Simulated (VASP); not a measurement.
Input:

```
CELL_PARAMETERS angstrom
      1.70027     0.98165     6.66459
     -1.70027     0.98165     6.66459
      0.00000    -1.96330     6.66459
ATOMIC_POSITIONS crystal
  Zr 0.00007 0.00007 0.00007
  Cl 0.41913 0.41913 0.41913
  Cl 0.24769 0.24769 0.24769
```

All values below come from r2SCAN meta-GGA, VASP's PBE PAW potentials (set 64) (plane waves; VASP 6.6.1). Numerical set-up: 400 eV cut-off, 9×9×9 Γ-centred mesh, tetrahedra with Blöchl corrections, potentials Zr_sv Cl.

The cores are frozen, which limits the accuracy of field gradients.

### Question
Give the principal components of the electric field gradient (V/Å²) and the asymmetry η at each nucleus.

### Answer

| atom | Vxx | Vyy | Vzz | η |
|---|---|---|---|---|
| Zr1 | -10.6 | -10.6 | 21.1 | 0.00 |
| Cl2 | -3.0 | -3.0 | 6.1 | 0.00 |
| Cl3 | -2.9 | -2.9 | 5.7 | 0.00 |

The structure comes from a computed database's ZrCl2 entry (R3m); how it stands against other phases isn't given here. It was relaxed first.
